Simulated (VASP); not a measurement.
An input for Quantum ESPRESSO's pw.x (written as the equivalent of a VASP run, and not itself run):

```
&CONTROL
  calculation = 'vc-relax'
  pseudo_dir = './pseudo'
  outdir = './out'
  tprnfor = .true.
  tstress = .true.
  nstep = 60
  forc_conv_thr = 0.00039
/
&SYSTEM
  ibrav = 0
  nat = 2
  ntyp = 1
  ecutwfc = 72
  occupations = 'smearing'
  smearing = 'methfessel-paxton'
  degauss = 0.00735
  input_dft = 'pbe'
/
&ELECTRONS
  conv_thr = 7.3e-08
  electron_maxstep = 100
/
&IONS
/
&CELL
/
ATOMIC_SPECIES
  Sn 118.710 Sn.upf
CELL_PARAMETERS angstrom
    -0.0000000    3.3277364    3.3277364
     3.3277364    0.0000000    3.3277364
     3.3277364    3.3277364   -0.0000000
ATOMIC_POSITIONS crystal
  Sn   0.5000000  0.5000000  0.5000000
  Sn   0.7500000  0.7500000  0.7500000
K_POINTS automatic
  9 9 9 0 0 0
```

Translate this input to VASP (INCAR, KPOINTS, POSCAR, choice of POTCAR).

This is not unique; one that fits is 
**KPOINTS**
```
Regular mesh
0
gamma
 9 9 9
```

POSCAR:
```
Sn
1
   -0.0000000000     3.3277363531     3.3277363531
    3.3277363531     0.0000000000     3.3277363531
    3.3277363531     3.3277363531    -0.0000000000
Sn
2
Direct
  0.5000000000   0.5000000000   0.5000000000
  0.7500000000   0.7500000000   0.7500000000
```

### INCAR
```
SYSTEM = Sn
PREC = Accurate; ENCUT = 480; LREAL = .FALSE.
LASPH = .TRUE.
EDIFF = 1E-6; NELM = 100; ALGO = Normal
LMAXMIX = 4
ISMEAR = 1; SIGMA = 0.1
GGA = PE
IBRION = 2; NSW = 60; ISIF = 3
EDIFFG = -0.01
LWAVE = .FALSE.; LCHARG = .FALSE.
```

POTCAR, in this order: Sn_d (PBE.64 set). Program: vasp_std.

The two are equivalent in intent, not identical: the potentials are each code's own (VASP's PAW set, PseudoDojo norm-conserving files in pw.x), so ENCUT and ecutwfc are chosen apart and not converted; conv_thr bounds pw.x's estimated SCF error, while EDIFF bounds the energy change between steps; forc_conv_thr acts on force components and is met together with etot_conv_thr.

The compound is Sn in the diamond structure, grey tin, stable below 13 °C. It was relaxed first, which changed the volume by +8 %. The start is the result of an earlier pass.
